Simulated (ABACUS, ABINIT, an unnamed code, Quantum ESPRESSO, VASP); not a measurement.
## RaF2: programs and potentials compared

```xyz
3
Lattice="0.0000 3.1840 3.1840 3.1840 0.0000 3.1840 3.1840 3.1840 0.0000" Properties=species:S:1:pos:R:3 pbc="T T T"
Ra    0.0000    0.0000    0.0000
F     4.7760    4.7760    4.7760
F     1.5920    1.5920    1.5920
```

Alike in all runs: task single point; functional PBE; k mesh 7 × 7 × 7; occupations fermi-dirac, width 0.05 eV; no spin polarisation; no spin-orbit coupling. Pressure is positive in compression and, in plane waves, holds the error of the finite cutoff.

| program and potentials | plane-wave cutoff (eV) | notes | pressure (GPa) |
| --- | --- | --- | --- |
| VASP, PBE PAW files F, Ra_sv, 520 eV | 520 | 8 valence electrons an atom on average | 1.79 |
| unnamed code, all-electron LAPW, scalar-relativistic | - | - | 1.82 |
| Quantum ESPRESSO, SSSP 1.3 efficiency PBE | 1075 | 11.33 valence electrons an atom on average | 1.68 |
| ABACUS, PseudoDojo NC SR 0.4.1 PBE standard, unnamed-code NC actinides, plane waves | 1143 | 11.33 valence electrons an atom on average | 1.72 |
| ABINIT, PseudoDojo NC SR PBE v0.4.1 standard with unnamed-code NC actinides | 1143 | 11.33 valence electrons an atom on average | 1.72 |

The pressure spans 1.68 (Quantum ESPRESSO, SSSP 1.3 efficiency PBE) to 1.82 GPa (unnamed code, all-electron LAPW, scalar-relativistic), with all-electron results at 1.82.

Differences between rows come from potentials, basis sets and numerical settings, since the functional is the same but for its coding. Runs on potential files found faulty are left out.

Cost of the runs:

- VASP: 1 core of an Intel Xeon Platinum 8488C (Sapphire Rapids), started by `mpirun -np 1 vasp_std > vasp.out`.
- unnamed code: 4.7 s of wall time on 2 threads of an Arm Neoverse V2, started by `dft run input.yaml --threads 2 --pin off --max-ram 5120MiB --backend cpu --events-out ev --progress --plain --runs-dir out`.
- Quantum ESPRESSO: 2 threads of an AMD EPYC 9R45 (Zen 5).
- ABACUS: 4 cores (one MPI rank each) of an Intel Xeon Platinum 8488C (Sapphire Rapids), started by `OMP_NUM_THREADS=1 mpirun -np 4 abacus > log`.
- ABINIT: 1 thread of an Arm Neoverse V1, started by `abinit run.abi > log 2>&1`.

Each run was timed once on a shared host, so it is rough. A run may also have computed things that aren't shown. The unnamed code was a development build. The version of Quantum ESPRESSO was 7.5.
